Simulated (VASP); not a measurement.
# GaIr (Pm-3m) in VASP: a series of runs

The runs below take GaIr through relaxation of cell and atoms, with PBEsol.

Program: VASP 6.6.1. These are calculated values, not measurements. Logs are shortened: lines on timing, memory, paths and dates and some standing lists are left out, and cuts for length are marked.

## Step 1: The cell of the first run

The structure is cubic, space group Pm-3m (No. 221). Conventional cell: a = 3.000 Å, b = 3.000 Å, c = 3.000 Å, α = 90.00°, β = 90.00°, γ = 90.00°. Ga (site symmetry m-3m) has 8 Ir at 2.60 Å and 6 Ga at 3.00 Å within 3.4 Å. Ir (site symmetry m-3m) has 8 Ga at 2.60 Å and 6 Ir at 3.00 Å within 3.4 Å.

## Step 2: Relaxation of cell and atoms, PBEsol, target pressure 5 GPa, at which the enthalpy is minimised

File INCAR:

```
PREC = Accurate
ENCUT = 600
EDIFF = 1E-7
ISMEAR = 1
SIGMA = 0.05
LREAL = False
LASPH = True
NELM = 80
ALGO = Normal
ISIF = 3
LWAVE = False
LCHARG = False
GGA = PS
IBRION = 2
NSW = 50
EDIFFG = -0.03
PSTRESS = 50.0
```

File KPOINTS:

```
Automatic mesh
0
Gamma
  8 8 8
```

File POSCAR:

```
GaIr
1.0
    3.0000000000      0.0000000000      0.0000000000
    0.0000000000      3.0000000000      0.0000000000
    0.0000000000      0.0000000000      3.0000000000
Ga Ir
1 1
Direct
    0.0000000000      0.0000000000      0.0000000000
    0.5000000000      0.5000000000      0.5000000000
```

Potentials or basis: VASP PAW PBE potentials, release 64 (Ga_d, Ir).

Command:

```bash
cat potpaw_PBE.64/Ga_d/POTCAR potpaw_PBE.64/Ir/POTCAR > POTCAR
mpirun -np 1 vasp_std > vasp.out
```

OUTCAR:

```text
PREC = Accurate
   ENCUT = 600
   EDIFF = 1E-7
   ISMEAR = 1
   LREAL = False
   LASPH = True
   NELM = 80
   ISIF = 3
   GGA = PS
   IBRION = 2
   NSW = 50
   EDIFFG = -0.03
   PSTRESS = 50.0

 ion  position               nearest neighbor table
   1  0.000  0.000  0.000-   2 2.60   2 2.60   2 2.60   2 2.60   2 2.60   2 2.60   2 2.60   2 2.60

   2  0.500  0.500  0.500-   1 2.60   1 2.60   1 2.60   1 2.60   1 2.60   1 2.60   1 2.60   1 2.60

  LATTYP: Found a simple cubic cell.
 ALAT       =     3.0000000000

  Lattice vectors:

 A1 = (   3.0000000000,   0.0000000000,   0.0000000000)
 A2 = (   0.0000000000,   3.0000000000,   0.0000000000)
 A3 = (   0.0000000000,   0.0000000000,   3.0000000000)

Analysis of symmetry for initial positions (statically):
=====================================================================
 Subroutine PRICEL returns:
 Original cell was already a primitive cell.

 Routine SETGRP: Setting up the symmetry group for a
 simple cubic supercell.

 Subroutine GETGRP returns: Found 48 space group operations
 (whereof 48 operations were pure point group operations)
 out of a pool of 48 trial point group operations.

The static configuration has the point symmetry O_h .

Analysis of symmetry for dynamics (positions and initial velocities):
=====================================================================
 Subroutine PRICEL returns:
 Original cell was already a primitive cell.

 Routine SETGRP: Setting up the symmetry group for a
 simple cubic supercell.

 Subroutine GETGRP returns: Found 48 space group operations
 (whereof 48 operations were pure point group operations)
 out of a pool of 48 trial point group operations.

The dynamic configuration has the point symmetry O_h .

 Subroutine INISYM returns: Found 48 space group operations
 (whereof 48 operations are pure point group operations),
 and found     1 'primitive' translations

----------------------------------------------------------------------------------------

                                     Primitive cell

  volume of cell :      27.0000

  direct lattice vectors                    reciprocal lattice vectors
     3.000000000  0.000000000  0.000000000     0.333333333  0.000000000  0.000000000
     0.000000000  3.000000000  0.000000000     0.000000000  0.333333333  0.000000000
     0.000000000  0.000000000  3.000000000     0.000000000  0.000000000  0.333333333

  length of vectors
     3.000000000  3.000000000  3.000000000     0.333333333  0.333333333  0.333333333

  position of ions in fractional coordinates (direct lattice)
     0.000000000  0.000000000  0.000000000
     0.500000000  0.500000000  0.500000000

  ion indices of the primitive-cell ions
   primitive index   ion index
                 1           1
                 2           2

----------------------------------------------------------------------------------------

 KPOINTS: Automatic mesh

Automatic generation of k-mesh.
 Grid dimensions read from file:
 generate k-points for:    8    8    8

 Generating k-lattice:

  Cartesian coordinates                     Fractional coordinates (reciprocal lattice)
     0.041666667  0.000000000  0.000000000     0.125000000  0.000000000  0.000000000
     0.000000000  0.041666667  0.000000000     0.000000000  0.125000000  0.000000000
     0.000000000  0.000000000  0.041666667     0.000000000  0.000000000  0.125000000

  Length of vectors
     0.041666667  0.041666667  0.041666667

  Shift w.r.t. Gamma in fractional coordinates (k-lattice)
     0.000000000  0.000000000  0.000000000

 Subroutine IBZKPT returns following result:
 ===========================================

 Found     35 irreducible k-points:

 Following reciprocal coordinates:
            Coordinates               Weight
  0.000000  0.000000  0.000000      1.000000
  0.125000  0.000000  0.000000      6.000000
  0.250000  0.000000  0.000000      6.000000
  0.375000  0.000000  0.000000      6.000000
  0.500000  0.000000  0.000000      3.000000
  0.125000  0.125000  0.000000     12.000000
[... 16 lines left out ...]
  0.375000  0.375000  0.125000     24.000000
  0.500000  0.375000  0.125000     24.000000
 [... further k-points ...]
   k-points           NKPTS =     35   k-points in BZ     NKDIM =     35   number of bands    NBANDS=     15
   number of dos      NEDOS =    301   number of ions     NIONS =      2
   total plane-waves  NPLWV =  13824
   dimension x,y,z NGX =    24 NGY =   24 NGZ =   24
   dimension x,y,z NGXF=    48 NGYF=   48 NGZF=   48
   ions per type =               1   1
   NGX,Y,Z   is equivalent  to a cutoff of  13.30, 13.30, 13.30 a.u.
   NGXF,Y,Z  is equivalent  to a cutoff of  26.60, 26.60, 26.60 a.u.
 SYSTEM =  unknown system
   PREC   = accura    normal or accurate (medium, high low for compatibility)
   ISTART =      0    job   : 0-new  1-cont  2-samecut
   ICHARG =      2    charge: 1-file 2-atom 10-const
   ISPIN  =      1    spin polarized calculation?
   LNONCOLLINEAR =      F non collinear calculations
   LSORBIT =      F    spin-orbit coupling
   LASPH  =      T    aspherical Exc in radial PAW
   ENCUT  =  600.0 eV  44.10 Ry    6.64 a.u.   5.99  5.99  5.99*2*pi/ulx,y,z
   NELM   =     80;   NELMIN=  2; NELMDL= -5     # of ELM steps
   EDIFF  = 0.1E-06   stopping-criterion for ELM
   LREAL  =      F    real-space projection
   EDIFFG = -.3E-01   stopping-criterion for IOM
   NSW    =     50    number of steps for IOM
   IBRION =      2    ionic relax: 0-MD 1-quasi-New 2-CG
   NFREE  =      1    steps in history (QN), initial steepest desc. (CG)
   ISIF   =      3    stress and relaxation
   ISYM   =      2    0-nonsym 1-usesym 2-fastsym
   POTIM  = 0.5000    time-step for ionic-motion
   TEBEG  =    0.0;   TEEND  =   0.0 temperature during run
   PSTRESS=   50.0 pullay stress
   NELECT =      22.0000    total number of electrons
   NUPDOWN=      -1.0000    fix difference up-down
   EMIN   =  10.00;   EMAX   =-10.00  energy-range for DOS
   EFERMI =   0.00;   METHOD = LEGACY
   ISMEAR =     1;   SIGMA  =   0.05  broadening in eV -4-tet -1-fermi 0-gaus
   EFERMI_NEDOS =   21; number of points for ismear=-14 and -15
   IALGO  =     38    algorithm
   IMIX   =      4    mixing-type and parameters
     AMIX     =   0.40;   BMIX     =  1.00
     AMIX_MAG =   1.60;   BMIX_MAG =  1.00
  volume/ion in A,a.u.               =      13.50        91.10
  Fermi-wavevector in a.u.,A,eV,Ry     =   1.529072  2.889526 31.811234  2.338060
  Thomas-Fermi vector in A             =   2.636743
   LORBIT       =      0    0 simple, 1 ext, 2 COOP (PROOUT), +10 PAW based schemes
   GGA     = PS    functional components
   LHFCALC =     F    Hartree Fock is set to
   AEXX    =    0.0000 exact exchange contribution
   IVDW    =     0    specifies the selected vdW correction
   LEPSILON=     F    determine dielectric tensor
   LRPA    =     F    only Hartree local field effects (RPA)
 conjugate gradient relaxation of ions
 non-spin polarized calculation
 Methfessel and Paxton  Order N= 1 SIGMA  =   0.05
  energy-cutoff  :      600.00
  volume of cell :       27.00
 maximum number of plane-waves:       920
 NGX is ok and might be reduce to    24
   NGX = 11   NGY = 11   NGZ = 11

--------------------------------------- Ionic step        1  -------------------------------------------

 number of electron      22.0000004 magnetization

 Free energy of the ion-electron system (eV)
  ---------------------------------------------------
  ext. energy  EPLUGINS =         0.00000000
  ---------------------------------------------------
  free energy    TOTEN  =       -13.96981105 eV

  energy without entropy =      -13.96917896  energy(sigma->0) =      -13.96960036

------------------------ aborting loop because EDIFF is reached ----------------------------------------

  FORCE on cell =-STRESS in cart. coord.  units (eV):
  Direction    XX          YY          ZZ          XY          YZ          ZX
  --------------------------------------------------------------------------------------
  -------------------------------------------------------------------------------------
  Total        1.0311018      1.0311018      1.0311018      0.0000000     -0.0000000     -0.0000000
  in kB       61.1854817     61.1854817     61.1854817      0.0000000     -0.0000000     -0.0000000
  external PRESSURE =      11.1854817 kB  Pullay stress =      50.0000000 kB
[... 23 lines left out ...]
  enthalpy is  TOTEN    =       -13.1272076957 eV   P V=        0.8426033590

--------------------------------------- Ionic step        2  -------------------------------------------

 number of electron      22.0000014 magnetization

 E-fermi :   9.9548     XC(G=0): -13.5983

 val. band max:        9.9101432100   @ k =   0.5000   0.3750   0.0000
 cond. band min:       9.9632458801   @ k =   0.3750   0.0000   0.0000
 fundamental gap:      0.0531026701
 Fermi energy:         9.9547606453

 k-point     1 :       0.0000    0.0000    0.0000
  band No.  band energies     occupation
      1      -5.6704      2.00000
      2      -5.6704      2.00000
      3      -5.4087      2.00000
      4      -5.4087      2.00000
      5      -5.4087      2.00000
      6      -3.1025      2.00000
      7       4.6636      2.00000
      8       4.6636      2.00000
      9       8.4127      2.00000
     10       8.4127      2.00000
     11       8.4127      2.00000
     12      13.6817      0.00000
     13      13.6817      0.00000
     14      13.6817      0.00000
     15      19.1859      0.00000
[... 449 lines left out ...]
  enthalpy is  TOTEN    =       -13.1255752554 eV   P V=        0.8541492295

--------------------------------------- Ionic step        3  -------------------------------------------

 number of electron      22.0000007 magnetization

 Free energy of the ion-electron system (eV)
  ---------------------------------------------------
  ext. energy  EPLUGINS =         0.00000000
  ---------------------------------------------------
  free energy    TOTEN  =       -13.97369226 eV

  energy without entropy =      -13.97307388  energy(sigma->0) =      -13.97348613

 E-fermi :  10.1019     XC(G=0): -13.6542

 val. band max:       10.0600601689   @ k =   0.5000   0.3750   0.0000
 cond. band min:      10.1138754925   @ k =   0.5000   0.3750   0.2500
 fundamental gap:      0.0538153236
 Fermi energy:        10.1019080431

 k-point     1 :       0.0000    0.0000    0.0000
  band No.  band energies     occupation
      1      -5.5549      2.00000
      2      -5.5549      2.00000
      3      -5.2849      2.00000
      4      -5.2849      2.00000
      5      -5.2849      2.00000
      6      -3.0599      2.00000
      7       4.7400      2.00000
      8       4.7400      2.00000
      9       8.5432      2.00000
     10       8.5432      2.00000
     11       8.5433      2.00000
     12      13.8370      0.00000
     13      13.8370      0.00000
     14      13.8370      0.00000
     15      19.4657      0.00000
[... 443 lines left out ...]
  FREE ENERGIE OF THE ION-ELECTRON SYSTEM (eV)
  ---------------------------------------------------
  free  energy   TOTEN  =       -13.9736922605 eV

  energy  without entropy=      -13.9730738834  energy(sigma->0) =      -13.97348613

  enthalpy is  TOTEN    =       -13.1275972200 eV   P V=        0.8460950406

 reached required accuracy - stopping structural energy minimisation
```

Wall time 48 s (1 thread of Intel Xeon 8259CL, shared host); peak memory 0.16 GiB.

Results:

- Free energy: -13.9737 eV
- Relaxed volume: 13.56 Å³/atom
- Relaxed cell: a = 3.004 Å, b = 3.004 Å, c = 3.004 Å, α = 90.00°, β = 90.00°, γ = 90.00°
- Space group after relaxing (to 0.1 Å): Pm-3m (No. 221)
- Energy change on relaxing (the run minimises the enthalpy): -1.9 meV/atom
- Ionic steps: 3
- Pressure after relaxing: 5.0 GPa
- Band gap on the k mesh: zero (bands 11 and 12 overlap by 0.75 eV)

The path:
```
step  energy change (eV)  largest force (eV/Å)  pressure (GPa)  volume (Å³)
   1              0.0000                0.0000            6.12        27.00
   2             -0.0099                0.0000            2.52        27.37
   3             -0.0039                0.0000            5.04        27.11
```

Final structure:
```
CELL_PARAMETERS angstrom
3.00414 0.00000 0.00000
0.00000 3.00414 0.00000
0.00000 0.00000 3.00414
ATOMIC_POSITIONS crystal
Ga 0.00000 0.00000 0.00000
Ir 0.50000 0.50000 0.50000
```

Caveat: the cell is relaxed towards a set pressure, so the run minimises the enthalpy, not the energy; the PAW data sets were made with another functional, which shifts forces and pressure a little; spin-orbit coupling is left out, which moves the levels of the heavy elements.

## Step 3: Relaxation of cell and atoms, PBEsol, target pressure 10 GPa, at which the enthalpy is minimised

File INCAR:

```
PREC     = Accurate       # precision mode
ENCUT    = 600            # plane-wave cutoff, eV
EDIFF    = 1E-6           # SCF threshold, eV
ISMEAR   = 1              # smearing method
SIGMA    = 0.05           # smearing width, eV
LREAL    = F              # projectors in reciprocal space
LASPH    = T              # aspherical terms in the spheres
NELM     = 100            # most SCF steps
ALGO     = Normal         # electronic algorithm
ISIF     = 3              # what is computed and relaxed
LWAVE    = F              # write WAVECAR
LCHARG   = F              # write CHGCAR
GGA      = PS             # functional
IBRION   = 2              # ionic algorithm
NSW      = 50             # ionic steps
EDIFFG   = -0.03          # ionic threshold
PSTRESS  = 100.0
```

File KPOINTS:

```
regular mesh
0
Gamma
  8 8 8
```

POSCAR is that of step 2.

Potentials or basis: VASP PAW PBE potentials, release 64 (Ga_d, Ir).

Command:

```bash
cat potpaw_PBE.64/Ga_d/POTCAR potpaw_PBE.64/Ir/POTCAR > POTCAR
mpirun -np 1 vasp_std > vasp.out
```

Wall time 35 s (1 thread of Intel Xeon 8259CL, shared host); peak memory 0.16 GiB.

It converged, with:

```yaml
Free_energy: -13.9516 eV
Relaxed_volume: 13.32 Å³/atom
Relaxed_cell: a = 2.986 Å, b = 2.986 Å, c = 2.986 Å, α = 90.00°, β = 90.00°, γ = 90.00°
Space_group_after_relaxing_to_0.1_Å: Pm-3m (No. 221)
Energy_change_on_relaxing_the_run_minimises_the_enthalpy: +9.1 meV/atom
Ionic_steps: 3
Pressure_after_relaxing: 10.0 GPa
Band_gap_on_the_k_mesh: zero (bands 11 and 12 overlap by 0.75 eV)
```

The path:
```tsv
step	energy change (eV)	largest force (eV/Å)	pressure (GPa)	volume (Å³)
1	0.0000	0.0000	6.14	27.00
2	0.1020	0.0000	20.69	25.75
3	0.0182	0.0000	9.98	26.64
```

Final structure:
```yaml
crystal:
  lattice:
    - [2.98646, 0.00000, 0.00000]
    - [0.00000, 2.98646, 0.00000]
    - [0.00000, 0.00000, 2.98646]
  atoms:
    - { symbol: Ga, position: [0.00000, 0.00000, 0.00000] }
    - { symbol: Ir, position: [0.50000, 0.50000, 0.50000] }
```

Levels at points of the mesh, in eV from the Fermi level:
```tsv
k point	band 8	band 9	band 10	band 11	band 12	band 13	band 14	band 15
(0.00, 0.00, 0.00)	-5.50	-1.59	-1.59	-1.59	3.75	3.75	3.75	9.61
(0.50, 0.00, 0.00)	-5.16	-3.89	-3.89	-1.55	0.19	8.65	11.16	11.21
(0.50, 0.50, 0.00)	-3.70	-3.70	-2.82	-2.82	-0.26	2.90	3.65	8.40
(0.50, 0.50, 0.50)	-7.07	-1.72	-0.15	-0.15	3.40	3.40	3.40	6.45
```

Caveat: the cell is relaxed towards a set pressure, so the run minimises the enthalpy, not the energy; the PAW data sets were made with another functional, which shifts forces and pressure a little; spin-orbit coupling is left out, which moves the levels of the heavy elements.

## Step 4: Relaxation of cell and atoms, PBEsol, target pressure 20 GPa, at which the enthalpy is minimised

File INCAR:

```
PREC = Accurate ; ENCUT = 600
EDIFF = 1E-7 ; ISMEAR = 1
SIGMA = 0.05 ; LREAL = False
LASPH = True ; NELM = 60
ALGO = Normal ; ISIF = 3
LWAVE = False ; LCHARG = False
GGA = PS ; IBRION = 2
NSW = 50 ; EDIFFG = -0.03
PSTRESS = 200.0
```

KPOINTS is that of step 3.

POSCAR is that of step 3.

Command:

```bash
cat potpaw_PBE.64/Ga_d/POTCAR potpaw_PBE.64/Ir/POTCAR > POTCAR
mpirun -np 1 vasp_std > vasp.out
```

It took 52 s on 1 thread of Intel Xeon 8259CL, shared host; peak memory 0.17 GiB.

Results (log left out):

```
Free energy                                                : -13.8751 eV
Relaxed volume                                             : 12.90 Å³/atom
Relaxed cell                                               : a = 2.955 Å, b = 2.955 Å, c = 2.955 Å, α = 90.00°, β = 90.00°, γ = 90.00°
Space group after relaxing (to 0.1 Å)                      : Pm-3m (No. 221)
Energy change on relaxing (the run minimises the enthalpy) : +47.3 meV/atom
Ionic steps                                                : 4
Pressure after relaxing                                    : 19.9 GPa
Band gap on the k mesh                                     : zero (bands 11 and 12 overlap by 0.73 eV)
```

The path:
```tsv
step	energy change (eV)	largest force (eV/Å)	pressure (GPa)	volume (Å³)
1	0.0000	0.0000	6.12	27.00
2	0.9831	0.0000	77.82	22.68
3	0.0891	0.0000	19.29	25.85
4	0.0947	0.0000	19.93	25.81
```

Final structure:
```cif
data_structure
_symmetry_space_group_name_H-M 'P 1'
_symmetry_Int_Tables_number 1
_cell_length_a 2.9551
_cell_length_b 2.9551
_cell_length_c 2.9551
_cell_angle_alpha 90.000
_cell_angle_beta 90.000
_cell_angle_gamma 90.000
_cell_volume 25.81
loop_
_atom_site_label
_atom_site_type_symbol
_atom_site_fract_x
_atom_site_fract_y
_atom_site_fract_z
_atom_site_occupancy
Ga1 Ga 0.00000 0.00000 0.00000 1
Ir1 Ir 0.50000 0.50000 0.50000 1
```

Levels at points of the mesh, in eV from the Fermi level:
| k point | band 7 | band 8 | band 9 | band 10 | band 11 | band 12 | band 13 | band 14 | band 15 |
| --- | --- | --- | --- | --- | --- | --- | --- | --- | --- |
| (0.00, 0.00, 0.00) | -5.74 | -5.74 | -1.65 | -1.65 | -1.65 | 3.78 | 3.78 | 3.78 | 10.07 |
| (0.50, 0.00, 0.00) | -8.78 | -5.42 | -4.07 | -4.07 | -1.61 | 0.22 | 8.64 | 11.44 | 11.49 |
| (0.50, 0.50, 0.00) | -5.40 | -3.86 | -3.86 | -2.93 | -2.93 | -0.25 | 3.06 | 3.90 | 8.54 |
| (0.50, 0.50, 0.50) | -7.38 | -7.38 | -1.68 | -0.13 | -0.13 | 3.44 | 3.44 | 3.44 | 6.74 |

Caveat: the cell is relaxed towards a set pressure, so the run minimises the enthalpy, not the energy; the PAW data sets were made with another functional, which shifts forces and pressure a little; spin-orbit coupling is left out, which moves the levels of the heavy elements.

## Step 5: Overview

```csv
cell,gap on the mesh (eV),pressure (GPa)
relaxed to 5 GPa,none,5.0
relaxed to 10 GPa,none,10.0
relaxed to 20 GPa,none,19.9
```

Alike in all rows: task relaxation of cell and atoms; level PBEsol; potentials or basis VASP PAW PBE potentials, release 64 (Ga_d, Ir); no spin polarisation; k mesh 8 × 8 × 8; cutoff (eV) 600; smearing methfessel-paxton 0.05 eV.

Caveats: the cell is relaxed towards a set pressure, so the run minimises the enthalpy, not the energy; the PAW data sets were made with another functional, which shifts forces and pressure a little; spin-orbit coupling is left out, which moves the levels of the heavy elements.

Absolute energies hang on the potentials; compare differences alone.
